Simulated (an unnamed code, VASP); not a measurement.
# Te2MoPtS2 (1T-PtS2 under 2H-MoTe2, AC) in two plane-wave programs, part 2 of 2

Wanted: the spread between two codes on one cell, functional and k mesh. The cell is taken from a series of runs on this material, whose earlier steps may have relaxed, scaled, displaced or heated it; both programs get it as it stands.

VASP 6.6.1 and the unnamed code.

So far: The starting structure; VASP: single point, PBE with D3(BJ).

## (3) the unnamed code: single point, PBE with D3(BJ)

Level of this step: the unnamed code beside VASP: Kohn-Sham DFT, plane waves, PBE with D3(BJ) (unnamed code).

The unnamed code runs on its default PAW (the set named soft_2) files.

The same cell, functional, mesh and smearing now go to the unnamed code, which takes its cutoff from its data sets.

input.yaml

```yaml
crystal:
  lattice:
    - [3.5270657834, 0.0, 0.0]
    - [-1.7635328917, 3.0545285692, 0.0]
    - [0.0, 0.0, 27.0982008359]
  atoms:
    - { symbol: S, position: [0.6666666667, 0.3333333333, 0.3321253708] }
    - { symbol: Pt, position: [0.0, 0.0, 0.3783210396] }
    - { symbol: S, position: [0.3333333333, 0.6666666667, 0.4243862715] }
    - { symbol: Te, position: [0.0, 0.0, 0.5345812196] }
    - { symbol: Mo, position: [0.6666666667, 0.3333333333, 0.6011468295] }
    - { symbol: Te, position: [0.0, 0.0, 0.6678746292] }
kpoints:
  mp_grid: { grid: [18, 18, 1] }
  band_path:
    path: [[0, 0, 0], [0.5, 0, 0], [0.33333333, 0.33333333, 0], [0, 0, 0]]
    npoints: 16
hamiltonian:
  xc: pbe
  dispersion: d3bj
scf:
  occupations: { method: fermi_dirac, width: 0.02585 }
  convergence: { dr2_threshold: 1.0e-10 }
efield:
  axis: 3
  dipole_correction: true
  ramp_position: 0.97
  ramp_width: 0.06
  amplitude: 0
output:
  dos: { projected: true, e_range: [-6, 5] }
  write_potential: true
  write_density: true
  volumetric_format: npy
  elf: true
```

Launch:

```sh
$ dft run input.yaml --threads 2 --pin off --max-ram 3072MiB --backend cpu --events-out ev --progress --plain --runs-dir out
```

Numbers of over 12 decimals in the logs are rounded to 6 here.

What it wrote:

```text
Engine: dft, x86_64-unknown-linux-gnu
Pseudopotentials: kind: paw
Pseudopotential: S, paw, valence charge 6, recommended cutoff 420 eV (normal), S.paw
Pseudopotential: Pt, paw, valence charge 18, recommended cutoff 420 eV (normal), Pt.paw
Pseudopotential: Te, paw, valence charge 16, recommended cutoff 420 eV (normal), Te.paw
Pseudopotential: Mo, paw, valence charge 14, recommended cutoff 420 eV (normal), Mo.paw
Functional definition: PBE
  parameter kappa = 0.804
  parameter beta = 0.066725
  exchange = pbe_x(kappa = kappa, mu = beta*pi^2/3)
  correlation = pbe_c(beta = beta)
Crystal: 6 atoms, lattice volume = 291.943 Å³
Basis set: ecut = 420 eV, 5665 PW (Γ)
Bands: 46, of which v1, the nominal top of the filled ones, is band 38 counted from 1 (37 counted from 0)
Symmetry: 6 space group operations
Space group: P3m1 (ITA 156), of the structure as read, at distance tolerance 6.6e-5 Å
k-points: 37 of 324 (time reversal used)
Non-local potential: S, projectors of the file, l = 0: 2, l = 1: 2, l = 2: 2
Non-local potential: Pt, projectors of the file, l = 0: 3, l = 1: 2, l = 2: 2, l = 3: 1
Non-local potential: Te, projectors of the file, l = 0: 2, l = 1: 2, l = 2: 2, l = 3: 2
Non-local potential: Mo, projectors of the file, l = 0: 3, l = 1: 2, l = 2: 2, l = 3: 1
PAW form: soft (Blöchl's): semilocal exchange-correlation on the pseudo side does not see the compensation charge
PAW one-centre angular grid: S, 110 points (default); XC on 64 Gauss nodes
PAW one-centre angular grid: Pt, 590 points (default); XC on 64 Gauss nodes
PAW one-centre angular grid: Te, 590 points (default); XC on 64 Gauss nodes
PAW one-centre angular grid: Mo, 590 points (default); XC on 64 Gauss nodes
Initial density: superposition of atomic densities (neutral atoms: chi_scale 0, normalization atom), corrected by the library's trained network
Initial wavefunctions: pseudopotential atomic-orbital guess
Functional: x = pbe(κ = 0.804, μ = 0.219515), c = pbe(β = 0.066725)
SCF iter   1: F=—  HF=-33247.343621 eV  |F-HF|=—  |Δ(HF+E_count)|=         —  Δρ=3.04e-3  dr2=2.39e-1  ethr=1.77e-3  p=0.073 e·Å  D=4.55e-2 V/Å  ΔV_dip=-1.23 eV  dr2_dipole=1.20e-1  V_vac-E_F(+/−)=4.16/5.40 eV  ⟨swp⟩=12.0  Hψ=8276  notcnv=0  defer=1
efield: sawtooth ramp at fractional position 0.9700 (set: `efield.ramp_position`, or a place that a band, a saddle search or an elastic batch's reference lends), width 0.0600; the density the first Hamiltonian is built on has a dipole p = 0.073 e·Å; the dipole correction subtracts the counter field D = 4.55e-2 V/Å, which shifts the + side's vacuum level by -1.23 eV against the − side's; the planar-averaged density in the ramp window peaks in size at 1.9e-5 e/Å³
preconditioner: auto → Resta (q_TF=auto, 2.180 Å⁻¹)  ε∞=4.0  [insulator: Δε(μ)=0.973 eV  Ē_g=7.898 eV  σ=0.026 eV  W_gap=1.00  n_scr=60 (ndim 8)  ℏωp=13.7 eV  f_vac=0.541  D(μ)=0.00/eV (n_scr^D=0)  ε∞_Penn≈4.0  vacuum switching on, ρ_ref=4.5e-3 e/Å³]
SCF iter   2: F=—  HF=-33247.344474 eV  |F-HF|=—  |Δ(HF+E_count)|=   8.54e-4  Δρ=3.48e-3  dr2=2.39e-1  ethr=3.15e-4  p=-0.005 e·Å  D=-2.99e-3 V/Å  ΔV_dip=0.08 eV  dr2_dipole=8.66e-2  V_vac-E_F(+/−)=4.86/4.78 eV  ⟨swp⟩=3.1  Hψ=2520  notcnv=0  defer=94
SCF iter   3: F=—  HF=-33247.323337 eV  |F-HF|=—  |Δ(HF+E_count)|=   2.11e-2  Δρ=1.32e-3  dr2=1.08e-2  ethr=3.14e-4  p=0.031 e·Å  D=1.90e-2 V/Å  ΔV_dip=-0.51 eV  dr2_dipole=2.47e-3  V_vac-E_F(+/−)=4.55/5.06 eV  ⟨swp⟩=2.6  Hψ=2190  notcnv=0  defer=89
SCF iter   4: F=—  HF=-33247.324216 eV  |F-HF|=—  |Δ(HF+E_count)|=   8.79e-4  Δρ=7.45e-4  dr2=1.24e-2  ethr=1.42e-5  p=0.018 e·Å  D=1.14e-2 V/Å  ΔV_dip=-0.31 eV  dr2_dipole=6.64e-5  V_vac-E_F(+/−)=4.56/4.87 eV  ⟨swp⟩=2.1  Hψ=2507  notcnv=0  defer=92
SCF iter   5: F=—  HF=-33247.323398 eV  |F-HF|=—  |Δ(HF+E_count)|=   8.18e-4  Δρ=2.69e-4  dr2=4.51e-4  ethr=1.42e-5  p=0.017 e·Å  D=1.05e-2 V/Å  ΔV_dip=-0.28 eV  dr2_dipole=3.24e-5  V_vac-E_F(+/−)=4.59/4.88 eV  ⟨swp⟩=2.0  Hψ=1829  notcnv=0  defer=92
SCF iter   6: F=—  HF=-33247.323432 eV  |F-HF|=—  |Δ(HF+E_count)|=   3.40e-5  Δρ=1.67e-4  dr2=2.25e-4  ethr=5.94e-7  p=0.019 e·Å  D=1.16e-2 V/Å  ΔV_dip=-0.31 eV  dr2_dipole=8.52e-6  V_vac-E_F(+/−)=4.58/4.89 eV  ⟨swp⟩=2.7  Hψ=2808  notcnv=0  defer=92
SCF iter   7: F=—  HF=-33247.323408 eV  |F-HF|=—  |Δ(HF+E_count)|=   2.40e-5  Δρ=5.79e-5  dr2=3.52e-5  ethr=2.95e-7  p=0.018 e·Å  D=1.10e-2 V/Å  ΔV_dip=-0.30 eV  dr2_dipole=8.99e-7  V_vac-E_F(+/−)=4.58/4.88 eV  ⟨swp⟩=2.2  Hψ=2056  notcnv=0  defer=92
SCF iter   8: F=—  HF=-33247.323403 eV  |F-HF|=—  |Δ(HF+E_count)|=   4.85e-6  Δρ=3.49e-5  dr2=6.81e-6  ethr=4.63e-8  p=0.018 e·Å  D=1.09e-2 V/Å  ΔV_dip=-0.29 eV  dr2_dipole=2.55e-7  V_vac-E_F(+/−)=4.58/4.87 eV  ⟨swp⟩=2.1  Hψ=2253  notcnv=0  defer=92
SCF iter   9: F=—  HF=-33247.323583 eV  |F-HF|=—  |Δ(HF+E_count)|=   1.80e-4  Δρ=1.56e-5  dr2=1.89e-6  ethr=8.96e-9  p=0.017 e·Å  D=1.07e-2 V/Å  ΔV_dip=-0.29 eV  dr2_dipole=2.67e-8  V_vac-E_F(+/−)=4.58/4.87 eV  ⟨swp⟩=2.0  Hψ=2421  notcnv=0  defer=92
SCF iter  10: F=—  HF=-33247.323583 eV  |F-HF|=—  |Δ(HF+E_count)|=   3.27e-8  Δρ=8.72e-6  dr2=5.78e-7  ethr=2.49e-9  p=0.017 e·Å  D=1.08e-2 V/Å  ΔV_dip=-0.29 eV  dr2_dipole=5.76e-8  V_vac-E_F(+/−)=4.58/4.87 eV  ⟨swp⟩=2.0  Hψ=2074  notcnv=0  defer=92
SCF iter  11: F=—  HF=-33247.323583 eV  |F-HF|=—  |Δ(HF+E_count)|=   1.03e-8  Δρ=3.03e-6  dr2=5.16e-8  ethr=7.60e-10  p=0.017 e·Å  D=1.08e-2 V/Å  ΔV_dip=-0.29 eV  dr2_dipole=1.17e-9  V_vac-E_F(+/−)=4.58/4.87 eV  ⟨swp⟩=2.0  Hψ=1859  notcnv=0  defer=92
SCF iter  12: F=—  HF=-33247.323583 eV  |F-HF|=—  |Δ(HF+E_count)|=   1.97e-8  Δρ=1.17e-6  dr2=3.03e-8  ethr=6.79e-11  p=0.017 e·Å  D=1.08e-2 V/Å  ΔV_dip=-0.29 eV  dr2_dipole=1.42e-8  V_vac-E_F(+/−)=4.58/4.87 eV  ⟨swp⟩=2.0  Hψ=2277  notcnv=0  defer=92
SCF iter  13: F=—  HF=-33247.323583 eV  |F-HF|=—  |Δ(HF+E_count)|=  5.24e-10  Δρ=5.86e-7  dr2=3.52e-9  ethr=3.99e-11  p=0.017 e·Å  D=1.07e-2 V/Å  ΔV_dip=-0.29 eV  dr2_dipole=2.06e-10  V_vac-E_F(+/−)=4.58/4.87 eV  ⟨swp⟩=2.0  Hψ=1877  notcnv=0  defer=92
SCF iter  14: F=—  HF=-33247.323583 eV  |F-HF|=—  |Δ(HF+E_count)|=  2.40e-10  Δρ=2.57e-7  dr2=4.08e-10  ethr=4.63e-12  p=0.017 e·Å  D=1.08e-2 V/Å  ΔV_dip=-0.29 eV  dr2_dipole=1.90e-11  V_vac-E_F(+/−)=4.58/4.87 eV  ⟨swp⟩=2.0  Hψ=2114  notcnv=0  defer=92
SCF iter  15: F=-33247.323583 eV  HF=-33247.323583 eV  |F-HF|=6.55e-11  |Δ(HF+E_count)|=  6.55e-11  Δρ=9.11e-8  dr2=3.26e-11  ethr=1.00e-12  p=0.017 e·Å  D=1.08e-2 V/Å  ΔV_dip=-0.29 eV  dr2_dipole=3.72e-12  V_vac-E_F(+/−)=4.58/4.87 eV  ⟨swp⟩=12.3  Hψ=4970  notcnv=0
SCF 1 converged in 15 iterations: F = -33247.323583 eV  dr2 = 3.26e-11
  greatest PAW one-centre occupation: 1.000 electrons in one spin orbital (limit 2), on the Pt atom at site 1 (counted from 0), in its partial waves of l = 0
NSCF: frozen V_eff on 49 k-points
efield: sawtooth ramp at fractional position 0.9700 (kept from the solve that this one continues, or follows in the run), width 0.0600; the density the first Hamiltonian is built on has a dipole p = 0.017 e·Å; the dipole correction subtracts the counter field D = 1.08e-2 V/Å, which shifts the + side's vacuum level by -0.29 eV against the − side's; the planar-averaged density in the ramp window peaks in size at 3.7e-6 e/Å³
WARN: The output density's exchange-correlation potential varies sharply where the density is thin. Do not read a vacuum level from v_tot or v_xc, or from such a field of the output density. On a cell that repeats whose density bears no net charge and no dipole along the vacuum's axis use v_es (v_loc + v_h of the components); under efield.dipole_correction with no amplitude use v_es + v_field, which holds any externa [...]
SCF converged after 15 iterations
Free energy (F): -33247.323583 eV
Harris-Foulkes:  -33247.323583 eV  (|F-HF|=6.55e-11)
Internal energy: -33247.323583 eV  (E = F + TS)
E sigma→0 (E₀):  -33247.323583 eV
Entropy (-TS):   -0.000000 eV (-0.000 meV/atom)
Fermi energy:    2.790201 eV
Dipole field:    D = 0.010753 V/Å  (p = 0.017349 e·Å, saw-weighted, corrected)
Work function:   Φ+ = 4.5752 eV   Φ− = 4.8666 eV
Levels:          The Fermi level and band energies are counted from a zero that moves with the ramp; work functions are not
--- Per-component energies (eV) ---
  E_band       = -1601.437642
  E_kinetic    = 1654.791713
  E_local      = -81617.246015  (includes V_loc(G=0)·N_el)
  E_nonlocal   = -221.019823
  E_hartree    = 40350.600589
  E_xc         = -888.739198
  E_vxc        = -915.982832  (∫ρ·V_xc dr)
  E_paw        = -23180.866914  (= ΣΔE_a)
  E_vpaw       = -1202.888939  (= ΣTr[D̂ρ^β])
  E_aug_tail   = -0.000109  (compensation charges beyond the density's cutoff)
  E_efield     = 0.000093  (sawtooth field / dipole correction)
  E_vefield    = -0.292427  (∫n·V_field dr)
  E_ewald      = 30657.584233
  E_disp       = -2.428152  (pairwise vdW)
  E_smearing   = -0.000000  (= −TS)
  E_closure    = 0.000000  (closes the sum)
  Σ components = -33247.323583   (vs F -33247.323583, Δ=0.00e0)
--- Band table (eV; the first three rows and the last of 37) ---
  k-point 0: bands = [... 34 lower, 1.3754, 1.6433, 1.6433, 2.3481, 4.5096, 4.5096, 5.6248, 5.6248, ... 4 higher]
  k-point 1: bands = [... 34 lower, 1.3044, 1.5847, 1.7440, 2.3675, 4.3026, 4.4527, 5.4320, 5.6409, ... 4 higher]
  k-point 2: bands = [... 34 lower, 1.2631, 1.4256, 1.8336, 2.3650, 3.8501, 4.3134, 5.0252, 5.1248, ... 4 higher]
  k-point 36: bands = [... 34 lower, 0.5480, 0.6120, 0.7856, 2.5112, 3.3677, 3.4010, 3.6579, 4.5130, ... 4 higher]
```

Elapsed: 1.7 min, on 2 threads of Intel Xeon at 2.50GHz (Skylake/Cascade Lake), shared host; peak memory 0.88 GiB.

Reading the cycles: dr2 is the Hartree energy of the density residual (eV), the measure of convergence; HF is the Harris–Foulkes estimate of the energy, which meets the free energy F at convergence.

## (4) Comparison

Known differences besides the potentials themselves: the data sets hold 76 valence electrons in the unnamed code (on its default PAW (the set named soft_2) files) and 48 in VASP; the cutoff is 420 eV in the unnamed code and 400 eV in VASP. Total energies have different zeros and are not compared.

Compared:

| quantity | unnamed code | VASP | difference |
| --- | --- | --- | --- |
| gap on the k mesh (eV) | 0.589 | 0.606 | -0.017 |

A gap on the mesh is an upper bound, since the band edges may lie between its points; neither run holds spin-orbit coupling, which can move the band edges of a compound of Pt. Where the cell holds vacuum, a pressure given here is an average over it and none of the material.

## (5) Results

- difference in gap on the k mesh (single point, PBE with D3(BJ)): -0.017 eV

The difference in gap on the k mesh is -0.017 eV (single point, PBE with D3(BJ)), within the 0.08 eV picked in this series as the mark of a large difference. The data sets hold unlike numbers of valence electrons (76 in the unnamed code and 48 in VASP), so part of the differences may come from the potentials. Such differences can come from data sets, numerical settings and the points named under the comparisons, not from the functional's error against experiment.

[Lines on the potential files, build, host, timing and source positions are cut from VASP's logs without a mark.]

[Logs are printed without paths, hosts, clocks, repeated set-up lines and the standing remarks that a program may print on its own settings, such as how far it seeks lower states.]

[Hosts, paths, dates, database ids (printed as entryN), source tags and the programs' standing remarks are cut or masked in the printed files.]

[VASP runs that did not converge can be left out without a line of their own.]
